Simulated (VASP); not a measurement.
# CsSrBr3 in VASP 6.6.1, single-point calculation

INCAR

```
SIGMA = 0.02
NELM = 120
ENCUT = 520
ISMEAR = -1
LWAVE = .FALSE.
ISIF = 2
GGA = PE
TIME = 0.1
IBRION = -1
ALGO = Damped
NBANDS = 28
EDIFF = 1E-7
NSW = 0
LREAL = .FALSE.
LASPH = .TRUE.
PREC = Accurate
LCHARG = .FALSE.
```

KPOINTS

```
KPOINTS created by Atomic Simulation Environment
0
Gamma
4 4 4
0 0 0
```

POSCAR

```
Cs Sr Br
 1.0000000000000000
     6.0536296592000003    0.0000000000000000    0.0000000000000000
     0.0000000000000000    6.0536296592000003    0.0000000000000000
     0.0000000000000000    0.0000000000000000    6.0536296592000003
 Cs  Sr  Br
   1   1   3
Cartesian
  0.0000000000000000  0.0000000000000000  0.0000000000000000
  3.0268148296000001  3.0268148296000001  3.0268148296000001
  3.0268148296000001  3.0268148296000001  0.0000000000000000
  3.0268148296000001  0.0000000000000000  3.0268148296000001
  0.0000000000000000  3.0268148296000001  3.0268148296000001
```

The recommended PBE PAW datasets give the neutral cell 40 valence electrons.

Command

```
mpirun -np 1 vasp_std
```

OSZICAR

```
N       E                     dE             d eps       ncg     rms           ort
DAV:   1     0.454153176928E+03    0.45415E+03   -0.15961E+04   280   0.124E+03
DAV:   2     0.119896989291E+03   -0.33426E+03   -0.32213E+03   280   0.301E+02
DAV:   3     0.251706799972E+02   -0.94726E+02   -0.91977E+02   280   0.158E+02
DAV:   4    -0.347832184612E+01   -0.28649E+02   -0.28276E+02   280   0.955E+01
DAV:   5    -0.129416595596E+02   -0.94633E+01   -0.93394E+01   280   0.474E+01
SDA:   6    -0.127507390674E+02    0.19092E+00   -0.99745E+00   280   0.997E+01   0.000E+00
DMP:   7    -0.136817302339E+02   -0.93099E+00   -0.12909E+01   280   0.743E+01   0.864E+01
DMP:   8    -0.148296015428E+02   -0.11479E+01   -0.10973E+01   280   0.461E+01   0.100E+02
DMP:   9    -0.157689559805E+02   -0.93935E+00   -0.74890E+00   280   0.257E+01   0.775E+01
DMP:  10    -0.163916247481E+02   -0.62267E+00   -0.44875E+00   280   0.141E+01   0.485E+01
...
DMP: 112    -0.175019767876E+02   -0.38768E-04   -0.38354E-04   280   0.138E-03   0.387E-03
DMP: 113    -0.175020151214E+02   -0.38334E-04   -0.37970E-04   280   0.137E-03   0.382E-03
DMP: 114    -0.175020530717E+02   -0.37950E-04   -0.37644E-04   280   0.136E-03   0.378E-03
DMP: 115    -0.175020906961E+02   -0.37624E-04   -0.37368E-04   280   0.136E-03   0.375E-03
DMP: 116    -0.175021280448E+02   -0.37349E-04   -0.37126E-04   280   0.135E-03   0.372E-03
DMP: 117    -0.175021651523E+02   -0.37107E-04   -0.36915E-04   280   0.134E-03   0.370E-03
DMP: 118    -0.175022020487E+02   -0.36896E-04   -0.36722E-04   280   0.134E-03   0.368E-03
DMP: 119    -0.175022387520E+02   -0.36703E-04   -0.36522E-04   280   0.133E-03   0.366E-03
DMP: 120    -0.175022752562E+02   -0.36504E-04   -0.36318E-04   280   0.132E-03   0.364E-03
   1 F= -.17502275E+02 E0= -.17502275E+02  d E =-.400769E-11
```

Standard output (part)

```
POSCAR found type information on POSCAR CsSrBr
 POSCAR found :  3 types and       5 ions
 LDA part: xc-table for (Slater+PW92), standard interpolation
 POSCAR, INCAR and KPOINTS ok, starting setup
 WAVECAR not read
 entering main loop
 final diagonalization occupied
|     The electronic self-consistency was not achieved in the given           |
|     number of steps (NELM). The forces and other quantities evaluated       |
|     might not be reliable so examine the results carefully. If you find     |
|     spurious results, we suggest increasing NELM, if you were close to      |
|     convergence or switching to a different ALGO or adjusting the           |
|     density mixing parameters otherwise.                                    |
```

It didn't converge.

The run took about 4.4 min on one core of a shared host (Intel Xeon Platinum 8488C) and held 0.4 GiB at most.
